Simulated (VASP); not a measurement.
Method: optB86b-vdW, VASP's PBE PAW potentials (set 64) (plane waves; VASP 6.6.1).

Input for VASP

### INCAR
```
# general
SYSTEM    =  Sr
PREC      =  Accurate
ENCUT     =  520   # plane-wave cut-off (eV)
LREAL     =  .False.   # projection in real space or not
LASPH     =  .True.   # aspherical one-centre terms

# electronic loop
EDIFF     =  1E-7
NELM      =  100   # most electronic steps
ALGO      =  Normal
LMAXMIX   =  4

# smearing
ISMEAR    =  0   # Gaussian
SIGMA     =  0.05   # width (eV)

# functional
GGA       =  MK
LUSE_VDW  =  .True.
AGGAC     =  0.0
PARAM1    =  0.1234
PARAM2    =  1.0

# ions
ISIF      =  2   # forces and stress, cell fixed

# output
LWAVE     =  .False.
LCHARG    =  .False.
```

KPOINTS:
```
Automatic mesh
0
Gamma
8 8 8
0 0 0
```

**POSCAR**
```
Sr
1
    0.0000000000     2.8984880965     2.8984880965
    2.8984880965     0.0000000000     2.8984880965
    2.8984880965     2.8984880965     0.0000000000
Sr
1
Direct
  1.0000000000   1.0000000000   1.0000000000
```

POTCAR, in this order: Sr_sv (PBE.64 set). Program: vasp_std.

**Question.** Estimate the energy per atom (σ→0).

**Answer.** 
```
Item                          Result
---------------------  -------------
energy per atom (σ→0)  0.607 eV/atom
```

OSZICAR:
```
...
DAV:   5     0.604541589139E+00   -0.18531E-02   -0.18526E-02   773   0.433E-01    0.124E+01
DAV:   6     0.606280146597E+00    0.17386E-02   -0.54496E-03   652   0.944E-01    0.706E+00
DAV:   7     0.606898249459E+00    0.61810E-03   -0.99694E-03   583   0.122E+00    0.246E-01
DAV:   8     0.606730391589E+00   -0.16786E-03   -0.18228E-03   799   0.259E-01    0.122E-01
DAV:   9     0.606712412437E+00   -0.17979E-04   -0.26628E-05   731   0.488E-02    0.378E-02
DAV:  10     0.606692592575E+00   -0.19820E-04   -0.21086E-05   564   0.457E-02    0.159E-02
DAV:  11     0.606692605968E+00    0.13393E-07   -0.47790E-07   807   0.624E-03
   1 F= 0.60669261E+00 E0= 0.60684633E+00  d E =-.307453E-03
```

The compound is Sr in the fcc structure. This cell is one point of a volume scan, at 0.94 of the reference volume.
